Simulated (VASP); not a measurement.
Computed with PBE GGA, VASP's PBE PAW potentials (set 64) (plane waves; VASP).

Input for VASP

**INCAR**
```
! general
SYSTEM  = Ni3Al
PREC    = Accurate
ENCUT   = 480   ! plane-wave cut-off (eV)
LREAL   = .FALSE.
LASPH   = .TRUE.   ! aspherical one-centre terms

! electronic loop
EDIFF   = 1E-7
NELM    = 100   ! most electronic steps
ALGO    = Normal
LMAXMIX = 4

! smearing
ISMEAR  = 1
SIGMA   = 0.1   ! width (eV)

! functional
GGA     = PE   ! PBE

! spin
ISPIN   = 2
MAGMOM  = -0.0 3*0.3

! ions
IBRION  = 2   ! conjugate gradients
NSW     = 30
ISIF    = 2
EDIFFG  = -0.01   ! ionic stop

! output
LWAVE   = .FALSE.
LCHARG  = .FALSE.
LORBIT  = 10
```

File KPOINTS:
```
kpoints
0
gamma
8 8 8
```

### POSCAR
```
Ni3Al
1
    3.5640942688     0.0000000000    -0.0712818854
    0.0000000000     3.5640942688     0.0000000000
   -0.0712818854     0.0000000000     3.5640942688
Al Ni
1 3
Direct
  0.0000000000   0.0000000000   0.0000000000
  0.0000000000   0.5000000000   0.5000000000
  0.5000000000   0.0000000000   0.5000000000
  0.5000000000   0.5000000000   0.0000000000
```

POTCAR, in this order: Al Ni (PBE.64 set). Program: vasp_std.

The run wrote:

File OSZICAR:
```
       N       E                     dE             d eps       ncg     rms          rms(c)
DAV:   1     0.185569059922E+03    0.18557E+03   -0.13916E+04  8432   0.197E+03
DAV:   2    -0.158256040575E+02   -0.20139E+03   -0.19482E+03  8416   0.361E+02
DAV:   3    -0.257990049952E+02   -0.99734E+01   -0.91532E+01  9052   0.107E+02
DAV:   4    -0.260500285452E+02   -0.25102E+00   -0.24607E+00  9608   0.154E+01
DAV:   5    -0.260580182369E+02   -0.79897E-02   -0.79869E-02 10000   0.258E+00    0.195E+01
DAV:   6    -0.271557537061E+02   -0.10977E+01   -0.76481E+01  9392   0.142E+02    0.213E+01
DAV:   7    -0.218885000370E+02    0.52673E+01   -0.22087E+01  9272   0.761E+01    0.238E+00
DAV:   8    -0.218786526509E+02    0.98474E-02   -0.48291E-01  8952   0.602E+00    0.155E+00
DAV:   9    -0.218646307893E+02    0.14022E-01   -0.59967E-02 11660   0.517E+00    0.101E+00
DAV:  10    -0.218621849425E+02    0.24458E-02   -0.15837E-02 11116   0.429E+00    0.622E-01
DAV:  11    -0.218640136192E+02   -0.18287E-02   -0.46690E-03 10392   0.125E+00    0.232E-01
DAV:  12    -0.218640669938E+02   -0.53375E-04   -0.34121E-03 10292   0.871E-01    0.148E-01
DAV:  13    -0.218642670356E+02   -0.20004E-03   -0.38387E-04  9728   0.364E-01    0.538E-02
DAV:  14    -0.218642729603E+02   -0.59246E-05   -0.40227E-05 11256   0.791E-02    0.318E-02
DAV:  15    -0.218642759945E+02   -0.30343E-05   -0.74159E-06 10304   0.407E-02    0.898E-03
DAV:  16    -0.218642762396E+02   -0.24510E-06   -0.22470E-06  9500   0.216E-02    0.367E-03
DAV:  17    -0.218642761533E+02    0.86391E-07   -0.12122E-07  5428   0.492E-03
   1 F= -.21864276E+02 E0= -.21863886E+02  d E =-.218643E+02  mag=     0.7420
```

OUTCAR:
```
------------------------ aborting loop because EDIFF is reached ----------------------------------------
  FORCE on cell =-STRESS in cart. coord.  units (eV):
  Direction    XX          YY          ZZ          XY          YZ          ZX
  --------------------------------------------------------------------------------------
  Total        0.2643008      0.1236679      0.2643008      0.0000000      0.0000000      1.4630322
  in kB        9.3569693      4.3781826      9.3569693      0.0000000      0.0000000     51.7953392
  external PRESSURE =       7.6973738 kB  Pullay stress =       0.0000000 kB
  volume of cell :       45.26
      direct lattice vectors                 reciprocal lattice vectors
     3.564094269  0.000000000 -0.071281885     0.280688468  0.000000000  0.005613769
     0.000000000  3.564094269  0.000000000     0.000000000  0.280576193  0.000000000
    -0.071281885  0.000000000  3.564094269     0.005613769  0.000000000  0.280688468
 POSITION                                       TOTAL-FORCE (eV/Angst)
 -----------------------------------------------------------------------------------
      0.00000      0.00000      0.00000        -0.000000      0.000000      0.000000
     -0.03564      1.78205      1.78205        -0.000000      0.000000      0.000000
      1.74641      0.00000      1.74641         0.000000      0.000000      0.000000
      1.78205      1.78205     -0.03564        -0.000000      0.000000      0.000000
 -----------------------------------------------------------------------------------
    total drift:                                0.000000      0.000000      0.000000
  FREE ENERGIE OF THE ION-ELECTRON SYSTEM (eV)
  ---------------------------------------------------
  free  energy   TOTEN  =       -21.8642761533 eV

  energy  without entropy=      -21.8631057504  energy(sigma->0) =      -21.86388602

 total charge

# of ion       s       p       d       tot
------------------------------------------
    1        0.409   0.391   0.000   0.800
    2        0.492   0.514   8.380   9.386
    3        0.492   0.514   8.380   9.387
    4        0.492   0.514   8.380   9.386
--------------------------------------------------
tot          1.886   1.933  25.140  28.959

 magnetization (x)

# of ion       s       p       d       tot
------------------------------------------
    1       -0.000  -0.008   0.000  -0.009
    2       -0.003  -0.009   0.277   0.265
    3       -0.003  -0.010   0.277   0.264
    4       -0.003  -0.009   0.277   0.265
--------------------------------------------------
tot         -0.010  -0.037   0.831   0.785

 reached required accuracy - stopping structural energy minimisation
```
(Selected blocks of OUTCAR.)

The compound is Ni3Al in the L1_2 structure. This cell was strained or had an atom moved on purpose.
